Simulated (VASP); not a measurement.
## A VASP study of CoO (r2SCAN): structure first, properties next

Aim: relax CoO, then compute properties on the relaxed cell. The steps: magnetic order: ferromagnetic, magnetic order: antiferromagnetic, q = (0, 0, 1/2), magnetic order: antiferromagnetic, q = (1/2, 1/2, 0), the orders side by side, full relaxation (r2SCAN), second relaxation, density, ELF and potential (r2SCAN), band structure (r2SCAN), density of states (r2SCAN), zone-centre phonons (r2SCAN) and independent-particle dielectric function (r2SCAN). The start is a cell from a database of measured crystal structures.

Program: VASP 6.6.1. Level of theory: r2SCAN, spin-polarised from a ferromagnetic start (one magnetic atom a cell); plane waves and PAW (Co, O), in the first sound run; inputs show where later runs differ. Results are calculated unless marked as measured.

**1. The starting structure**

Symmetry: Fm-3m, No. 225, cubic system. Conventional cell: a = 4.263 Å, b = 4.263 Å, c = 4.263 Å, α = 90.00°, β = 90.00°, γ = 90.00°. Nearest to Co lie 6 O at 2.13 Å. O has 6 Co at 2.13 Å nearest. Farther neighbours and most contacts between anions are not listed.

Coordinates:

```xyz
2
Lattice="0.0000 2.1315 2.1315 2.1315 0.0000 2.1315 2.1315 2.1315 0.0000" Properties=species:S:1:pos:R:3 pbc="T T T"
Co    0.0000    0.0000    0.0000
O     2.1315    2.1315    2.1315
```

**2. Magnetic order: ferromagnetic**

The properties of a magnet depend on its order, so a few collinear patterns are compared first on the cell as listed, beginning with all moments parallel. r2SCAN adds the kinetic-energy density, costs more than a GGA and is run with LASPH.

Contents of INCAR:

```
SYSTEM = CoO
PREC = Accurate
ENCUT = 520
EDIFF = 1E-06
NELM = 100
ISMEAR = 0
SIGMA = 0.05
LREAL = .FALSE.
ALGO = Normal
METAGGA = R2SCAN
LASPH = .TRUE.
NBANDS = 16
ISPIN = 2
MAGMOM = 2 0
LMAXMIX = 4
LORBIT = 11
LWAVE = .FALSE.
LCHARG = .FALSE.
KPAR = 4
ISIF = 2
```

Contents of POSCAR:

```
CoO
1.0
    0.0000000000      2.1315000000      2.1315000000
    2.1315000000      0.0000000000      2.1315000000
    2.1315000000      2.1315000000      0.0000000000
Co O
1 1
Direct
    0.0000000000      0.0000000000      0.0000000000
    0.5000000000      0.5000000000      0.5000000000
```

Contents of KPOINTS:

```
Automatic mesh
0
Gamma
9 9 9
0 0 0
```

PAW data sets: Co and O (PBE family, release 64).

Run with:

```
$ mpirun -np 4 vasp_std
```

What it wrote:

```text
[banner, memory and clock lines left out]
running    4 mpi-ranks, on    1 nodes
 distrk:  each k-point on    1 cores,    4 groups
 distr:  one band on    1 cores,    1 groups

 POSCAR found type information on POSCAR CoO
 POSCAR found :  2 types and       2 ions
|                                                                             |
|               ----> ADVICE to this user running VASP <----                  |
|                                                                             |
|     You enforced a specific xc type in the INCAR file but a different       |
|     [... a line on the potential file left out ...]
|     I HOPE YOU KNOW WHAT YOU ARE DOING!                                     |
|                                                                             |

 LDA part: xc-table for (None), standard interpolation
 POSCAR, INCAR and KPOINTS ok, starting setup
 FFT: planning ... GRIDC
 FFT: planning ... GRID_SOFT
 FFT: planning ... GRID
 WAVECAR not read
 entering main loop
       N       E                     dE             d eps       ncg     rms          rms(c)
DAV:   1     0.644921246470E+02    0.64492E+02   -0.68240E+03  2256   0.110E+03
DAV:   2    -0.225776607058E+02   -0.87070E+02   -0.74959E+02  2440   0.238E+02
DAV:   3    -0.268392717405E+02   -0.42616E+01   -0.42055E+01  2824   0.577E+01
DAV:   4    -0.268881313790E+02   -0.48860E-01   -0.48848E-01  2832   0.586E+00
DAV:   5    -0.268894866891E+02   -0.13553E-02   -0.13553E-02  2968   0.938E-01    0.177E+01
DAV:   6    -0.219516015109E+02    0.49379E+01   -0.22957E+01  2608   0.837E+01    0.219E+01
DAV:   7    -0.210648082129E+02    0.88679E+00   -0.67761E+00  2776   0.535E+01    0.892E+00
DAV:   8    -0.210481311506E+02    0.16677E-01   -0.30284E-01  3128   0.687E+00    0.401E+00
DAV:   9    -0.210591269799E+02   -0.10996E-01   -0.17220E-01  3320   0.620E+00    0.113E+00
DAV:  10    -0.210505180819E+02    0.86089E-02   -0.23973E-02  2968   0.223E+00    0.678E-01
DAV:  11    -0.210492302912E+02    0.12878E-02   -0.14247E-02  3016   0.122E+00    0.222E-01
DAV:  12    -0.210487580301E+02    0.47226E-03   -0.94587E-04  2936   0.348E-01    0.630E-02
DAV:  13    -0.210487392558E+02    0.18774E-04   -0.20275E-04  2720   0.131E-01    0.258E-02
DAV:  14    -0.210487601779E+02   -0.20922E-04   -0.34467E-05  2800   0.583E-02    0.204E-02
DAV:  15    -0.210487584655E+02    0.17124E-05   -0.96416E-06  3144   0.338E-02    0.730E-03
DAV:  16    -0.210487584221E+02    0.43427E-07   -0.16181E-06  1816   0.217E-02
   1 F= -.21048758E+02 E0= -.21046389E+02  d E =-.473952E-02  mag=     3.0001
```

Wall time 27 s (4 MPI ranks of Intel Xeon Platinum 8259CL at 2.50GHz (Skylake/Cascade Lake), shared host); peak memory 0.6 GiB; 1.7 min of CPU time.

The logs omit lines about the potential files and the build; timing stands in the text.

OUTCAR, selected parts (step 2):

```text
ion  position               nearest neighbor table
   1  0.000  0.000  0.000-   2 2.13   2 2.13   2 2.13   2 2.13   2 2.13   2 2.13
   2  0.500  0.500  0.500-   1 2.13   1 2.13   1 2.13   1 2.13   1 2.13   1 2.13

  LATTYP: Found a face centered cubic cell.
 ALAT       =     4.2630000000

 Subroutine GETGRP returns: Found 48 space group operations
 (whereof 48 operations were pure point group operations)

The static configuration has the point symmetry O_h .

 Found     35 irreducible k-points:

   k-points           NKPTS =     35   k-points in BZ     NKDIM =     35   number of bands    NBANDS=     16

   dimension x,y,z NGX =    24 NGY =   24 NGZ =   24
   dimension x,y,z NGXF=    48 NGYF=   48 NGZF=   48

   ENCUT  =  520.0 eV  38.22 Ry    6.18 a.u.   5.60  5.60  5.60*2*pi/ulx,y,z

   NELECT =      15.0000    total number of electrons

 k-points in reciprocal lattice and weights: Automatic mesh
   0.00000000  0.00000000  0.00000000       0.001
   0.11111111  0.00000000  0.00000000       0.011
   0.22222222  0.00000000  0.00000000       0.011
   0.33333333  0.00000000  0.00000000       0.011
   0.44444444  0.00000000  0.00000000       0.011
   0.11111111  0.11111111  0.00000000       0.008
   0.22222222  0.11111111  0.00000000       0.033
   0.33333333  0.11111111  0.00000000       0.033
   0.44444444  0.11111111  0.00000000       0.033
[...]
-0.33333333  0.44444444  0.11111111       0.033
  -0.33333333  0.44444444  0.22222222       0.033

 average (electrostatic) potential at core
       1 -86.0848       2 -71.5155

 E-fermi :   7.7448

 spin component 1
 k-point     1 :       0.0000    0.0000    0.0000
  band No.  band energies     occupation
    ...
      5       4.1207      1.00000
      6       4.1208      1.00000
      7       4.4684      1.00000
      8       4.4684      1.00000
      9       4.4684      1.00000
     10       9.1154      0.00000
     11      25.2709      0.00000
     12      26.3761      0.00000
     13      26.3762      0.00000
     14      26.3762      0.00000
    ...

 k-point     2 :       0.1111    0.0000    0.0000
  band No.  band energies     occupation
    ...
      5       4.1552      1.00000
      6       4.1553      1.00000
      7       4.6404      1.00000
      8       5.2289      1.00000
      9       5.2289      1.00000
     10       9.9338      0.00000
     11      23.0033      0.00000
     12      25.9640      0.00000
     13      25.9641      0.00000
     14      27.4764      0.00000
    ...

 k-point     3 :       0.2222    0.0000    0.0000
  band No.  band energies     occupation
    ...
      5       4.3499      1.00000
      6       4.3500      1.00000
      7       4.8591      1.00000
      8       6.1714      1.00000
      9       6.1715      1.00000
     10      11.4828      0.00000
     11      20.4000      0.00000
     12      24.4604      0.00000
     13      24.4605      0.00000
     14      27.8874      0.00000
    ...

 k-point     4 :       0.3333    0.0000    0.0000
  band No.  band energies     occupation
    ...
      5       4.5837      1.00000
      6       4.5837      1.00000
      7       5.1450      1.00000
      8       6.9253      1.00000
      9       6.9253      1.00000
     10      12.7621      0.00000
     11      18.5411      0.00000
     12      22.8756      0.00000
     13      22.8757      0.00000
     14      28.2677      0.00000
    ...

 k-point     5 :       0.4444    0.0000    0.0000
  band No.  band energies     occupation
    ...
      5       4.7418      1.00000
      6       4.7419      1.00000
      7       5.3770      1.00000
      8       7.3496      1.00000
      9       7.3497      1.00000
     10      13.2704      0.00000
     11      17.7840      0.00000
     12      21.9532      0.00000
     13      21.9533      0.00000
     14      28.7373      0.00000
    ...

 k-point     6 :       0.1111    0.1111    0.0000
  band No.  band energies     occupation
    ...
      5       3.7505      1.00000
      6       4.0290      1.00000
      7       4.9526      1.00000
      8       4.9526      1.00000
      9       5.1644      1.00000
     10      10.2502      0.00000
     11      23.1557      0.00000
     12      25.3427      0.00000
     13      25.3427      0.00000
     14      26.3223      0.00000
    ...

  Total       -0.9151922     -0.9151922     -0.9151922      0.0000000      0.0000000      0.0000000
  in kB      -75.7071440    -75.7071440    -75.7071440      0.0000000      0.0000000      0.0000000
  external PRESSURE =     -75.7071440 kB  Pullay stress =       0.0000000 kB

  energy-cutoff  :      520.00
  volume of cell :       19.37
      direct lattice vectors                 reciprocal lattice vectors
     0.000000000  2.131500000  2.131500000    -0.234576589  0.234576589  0.234576589
     2.131500000  0.000000000  2.131500000     0.234576589 -0.234576589  0.234576589
     2.131500000  2.131500000  0.000000000     0.234576589  0.234576589 -0.234576589

 POSITION                                       TOTAL-FORCE (eV/Angst)
 -----------------------------------------------------------------------------------
      0.00000      0.00000      0.00000         0.000000      0.000000      0.000000
      2.13150      2.13150      2.13150         0.000000      0.000000      0.000000
 -----------------------------------------------------------------------------------
    total drift:                                0.000000     -0.000000     -0.000000

  FREE ENERGIE OF THE ION-ELECTRON SYSTEM (eV)
  ---------------------------------------------------
  free  energy   TOTEN  =       -21.0487584221 eV

  energy  without entropy=      -21.0440189047  energy(sigma->0) =      -21.04638866

 total charge
# of ion       s       p       d       tot
------------------------------------------
    1        0.295   0.364   7.102   7.762
    2        1.556   3.474   0.000   5.030
--------------------------------------------------
tot          1.852   3.838   7.102  12.792

 magnetization (x)
# of ion       s       p       d       tot
------------------------------------------
    1        0.023   0.019   2.651   2.694
    2        0.028   0.259   0.000   0.288
--------------------------------------------------
tot          0.052   0.279   2.651   2.981

[... 6 further parts left out ...]
```

The k-mesh is coarse for a metal. The PAW data sets were made with PBE, which is usual practice but a small mismatch for other functionals. At this level the cell is under a tension of 7.6 GPa, so at these settings it is away from equilibrium. Oxides and halides of Co are often magnetic insulators, and a metal at this level, without U or exact exchange, may be an artefact.

This step gave:

```yaml
electronic_steps: 16
electrons: 15
bands: 16
irreducible_k_points: 35
symmetry_operations: 48
free_energy_toten: -21.05 eV
energy_at_zero_smearing: -21.05 eV
fermi_energy: 7.745 eV
pressure: -7.571 GPa
moment_of_the_cell_from_the_last_line_of_the_log: 3.000 μB
metallic: yes
```

Spin moment in the PAW sphere by atom:

```csv
atom,spin moment in the PAW sphere (μB)
Co1,2.69
O2,0.29
```

The run ends ferromagnetic with a largest moment of 2.69 μB, and the mesh shows no gap.

**3. Magnetic order: antiferromagnetic, q = (0, 0, 1/2)**

This step: r2SCAN, spin-polarised from an antiferromagnetic start; plane waves and PAW (Co, O) (VASP 6.6.1).

System of this step: CoO. Symmetry: Fm-3m, No. 225, cubic system. The conventional cell has a = 4.263 Å, b = 4.263 Å, c = 4.263 Å, α = 90.00°, β = 90.00°, γ = 90.00°. Nearest to Co lie 6 O at 2.13 Å. Nearest to O lie 6 Co at 2.13 Å. Farther neighbours and most contacts between anions are not listed.

Next, a pattern with opposite moments, which needs a doubled cell; q is given in the reciprocal vectors of the primitive cell.

INCAR: that of step 2 with these lines changed.

```diff
@@ -11,5 +11,5 @@
 LASPH = .TRUE.
-NBANDS = 16
+NBANDS = 23
 ISPIN = 2
-MAGMOM = 2 0
+MAGMOM = 2 -2 0 0
 LMAXMIX = 4
```

Contents of POSCAR:

```
CoO
1.0
    0.0000000000      2.1315000000      2.1315000000
    2.1315000000      0.0000000000      2.1315000000
    4.2630000000      4.2630000000      0.0000000000
Co O
2 2
Direct
    0.0000000000      0.0000000000      0.0000000000
    0.0000000000      0.0000000000      0.5000000000
    0.5000000000      0.5000000000      0.2500000000
    0.5000000000      0.5000000000      0.7500000000
```

KPOINTS is that of step 2.

Run with:

```
$ mpirun -np 4 vasp_std
```

What it wrote:

```text
[banner, memory and clock lines left out]
running    4 mpi-ranks, on    1 nodes
 distrk:  each k-point on    1 cores,    4 groups
 distr:  one band on    1 cores,    1 groups

 POSCAR found type information on POSCAR CoO
 POSCAR found :  2 types and       4 ions
 [... a notice as in an earlier step ...]

 LDA part: xc-table for (None), standard interpolation
 POSCAR, INCAR and KPOINTS ok, starting setup
 FFT: planning ... GRIDC
 FFT: planning ... GRID_SOFT
 FFT: planning ... GRID
 WAVECAR not read
 entering main loop
       N       E                     dE             d eps       ncg     rms          rms(c)
DAV:   1     0.227868407863E+03    0.22787E+03   -0.14420E+04  7892   0.164E+03
DAV:   2    -0.273733704613E+02   -0.25524E+03   -0.23237E+03  8254   0.356E+02
DAV:   3    -0.531240895670E+02   -0.25751E+02   -0.24597E+02  9213   0.132E+02
DAV:   4    -0.537541058559E+02   -0.63002E+00   -0.62713E+00  8841   0.214E+01
DAV:   5    -0.537775183823E+02   -0.23413E-01   -0.23410E-01 11232   0.375E+00    0.237E+01
DAV:   6    -0.439185977765E+02    0.98589E+01   -0.49625E+01 10233   0.117E+02    0.307E+01
DAV:   7    -0.421312094669E+02    0.17874E+01   -0.20933E+01  8873   0.822E+01    0.121E+01
DAV:   8    -0.423058652565E+02   -0.17466E+00   -0.17977E+00  9046   0.108E+01    0.657E+00
DAV:   9    -0.426867700957E+02   -0.38090E+00   -0.27053E+00 12342   0.161E+01    0.282E+00
DAV:  10    -0.427423952194E+02   -0.55625E-01   -0.12979E-01 11759   0.655E+00    0.160E+00
DAV:  11    -0.427996703450E+02   -0.57275E-01   -0.58959E-02 10936   0.351E+00    0.959E-01
DAV:  12    -0.428144048340E+02   -0.14734E-01   -0.78446E-03 10889   0.129E+00    0.530E-01
DAV:  13    -0.428152306815E+02   -0.82585E-03   -0.24369E-03 11655   0.116E+00    0.310E-01
DAV:  14    -0.428176271115E+02   -0.23964E-02   -0.21495E-03 11484   0.497E-01    0.906E-02
DAV:  15    -0.428177538629E+02   -0.12675E-03   -0.28225E-04 11860   0.229E-01    0.274E-02
DAV:  16    -0.428177669069E+02   -0.13044E-04   -0.25037E-05 10143   0.827E-02    0.141E-02
DAV:  17    -0.428177586017E+02    0.83052E-05   -0.29967E-06  8156   0.285E-02    0.560E-03
DAV:  18    -0.428177614797E+02   -0.28780E-05   -0.12650E-06  4654   0.173E-02    0.264E-03
DAV:  19    -0.428177615610E+02   -0.81284E-07   -0.26415E-07  4162   0.875E-03
   1 F= -.42817762E+02 E0= -.42817762E+02  d E =-.250845E-13  mag=     0.0000
```

Elapsed: 2.5 min, on 4 MPI ranks; peak memory 1.1 GiB.

From OUTCAR (step 3):

```text
  LATTYP: Found a trigonal (rhomboedric) cell.
 ALAT       =     5.2210873867
 COS(alpha) =     0.8333333333

 Subroutine GETGRP returns: Found 12 space group operations
 (whereof 12 operations were pure point group operations)

The static configuration has the point symmetry D_3d.

 Found     85 irreducible k-points:

   k-points           NKPTS =     85   k-points in BZ     NKDIM =     85   number of bands    NBANDS=     23

   dimension x,y,z NGX =    24 NGY =   24 NGZ =   48
   dimension x,y,z NGXF=    48 NGYF=   48 NGZF=   96

   ENCUT  =  520.0 eV  38.22 Ry    6.18 a.u.   5.60  5.60 11.21*2*pi/ulx,y,z

   NELECT =      30.0000    total number of electrons

 E-fermi :   7.8446

 spin component 1
 k-point     1 :       0.0000    0.0000    0.0000
  band No.  band energies     occupation
    ...
     11       4.9875      1.00000
     12       5.7365      1.00000
     13       5.7367      1.00000
     14       6.7262      1.00000
     15       6.7281      1.00000
     16       8.7312      0.00000
     17       9.4950      0.00000
     18      10.5019      0.00000
     19      10.5024      0.00000
     20      13.4815      0.00000
    ...

 k-point     2 :       0.1111    0.0000    0.0000
  band No.  band energies     occupation
    ...
     11       5.2956      1.00000
     12       6.0365      1.00000
     13       6.0782      1.00000
     14       6.7073      1.00000
     15       6.8564      1.00000
     16       8.7431      0.00000
     17      10.2958      0.00000
     18      10.3495      0.00000
     19      10.3730      0.00000
     20      14.2363      0.00000
    ...

 k-point     3 :       0.2222    0.0000    0.0000
  band No.  band energies     occupation
    ...
     11       5.4288      1.00000
     12       6.2490      1.00000
     13       6.3337      1.00000
     14       6.6961      1.00000
     15       7.2164      1.00000
     16       8.8094      0.00000
     17      10.2042      0.00000
     18      10.2283      0.00000
     19      11.8820      0.00000
     20      15.5073      0.00000
    ...

 k-point     4 :       0.3333    0.0000    0.0000
  band No.  band energies     occupation
    ...
     11       5.4427      1.00000
     12       6.1719      1.00000
     13       6.3355      1.00000
     14       6.7507      1.00000
     15       7.4862      1.00000
     16       8.9282      0.00000
     17      10.2994      0.00000
     18      10.4368      0.00000
     19      13.1132      0.00000
     20      15.4053      0.00000
    ...

  Total       -1.1061932     -1.1061932     -1.1061932     -0.0668378      0.0668378      0.0668378
  in kB      -45.7536312    -45.7536312    -45.7536312     -2.7645016      2.7645016      2.7645016
  external PRESSURE =     -45.7536312 kB  Pullay stress =       0.0000000 kB

  energy-cutoff  :      520.00
  volume of cell :       38.74
      direct lattice vectors                 reciprocal lattice vectors
     0.000000000  2.131500000  2.131500000    -0.234576589  0.234576589  0.234576589
     2.131500000  0.000000000  2.131500000     0.234576589 -0.234576589  0.234576589
     4.263000000  4.263000000  0.000000000     0.117288295  0.117288295 -0.117288295

 POSITION                                       TOTAL-FORCE (eV/Angst)
 -----------------------------------------------------------------------------------
      0.00000      0.00000      0.00000         0.000000      0.000000     -0.000000
      2.13150      2.13150      0.00000        -0.000000      0.000000      0.000000
      2.13150      2.13150      2.13150        -0.000000     -0.000000      0.000000
      4.26300      4.26300      2.13150         0.000000      0.000000     -0.000000
 -----------------------------------------------------------------------------------
    total drift:                                0.000000     -0.000000     -0.000000

  FREE ENERGIE OF THE ION-ELECTRON SYSTEM (eV)
  ---------------------------------------------------
  free  energy   TOTEN  =       -42.8177615610 eV

  energy  without entropy=      -42.8177615610  energy(sigma->0) =      -42.81776156

 total charge
# of ion       s       p       d       tot
------------------------------------------
    1        0.294   0.362   7.115   7.771
    2        0.294   0.362   7.115   7.771
    3        1.560   3.468   0.000   5.029
    4        1.560   3.468   0.000   5.029
--------------------------------------------------
tot          3.708   7.661  14.230  25.600

 magnetization (x)
# of ion       s       p       d       tot
------------------------------------------
    1        0.009   0.004   2.581   2.594
    2       -0.009  -0.004  -2.581  -2.594
    3        0.000   0.000   0.000   0.000
    4        0.000   0.000   0.000   0.000
--------------------------------------------------
tot          0.000   0.000   0.000   0.000

[... 6 further parts left out ...]
```

The gap is read on the k-mesh alone, so it is an upper bound where the band edges lie off the mesh. At this level the cell is under a tension of 4.6 GPa, so at these settings it is away from equilibrium.

Numbers from this step:

| Item | Value |
| --- | --- |
| electronic steps | 19 |
| electrons | 30 |
| bands | 23 |
| irreducible k points | 85 |
| symmetry operations | 12 |
| free energy (TOTEN) | -42.82 eV |
| Fermi energy | 7.845 eV |
| pressure | -4.575 GPa |
| metallic | no |
| valence top at k | 0.4444, 0, 0 |
| conduction bottom at k | 0, 0, 0.4444 |
| least direct gap at k | 0.4444, 0, 0 |
| gap on the k-mesh | 0.9214 eV |
| least direct gap on the k-mesh | 1.424 eV |

Spin moment in the PAW sphere by atom:

```csv
atom,spin moment in the PAW sphere (μB)
Co1,2.59
Co2,-2.59
O3,0.00
O4,0.00
```

The energy lies -181.2 meV an atom from the first pattern. The run ends antiferromagnetic with a largest moment of 2.59 μB, and the mesh shows a gap of 0.92 eV.

(Continued in part 2 of 6.)

[Lines on the potential files, build, host, timing and source positions are cut from VASP's logs without a mark.]

[Logs are printed without paths, hosts, clocks, repeated set-up lines and the standing remarks that a program may print on its own settings, such as how far it seeks lower states.]

[Hosts, paths, dates, database ids (printed as entryN), source tags and the programs' standing remarks are cut or masked in the printed files.]

[A measured line is paired with the nearest computed mode of its activity, which favours agreement.]

[In band tables of VASP the shares of atoms and orbitals are scaled to a sum of 1 inside the atoms' spheres.]
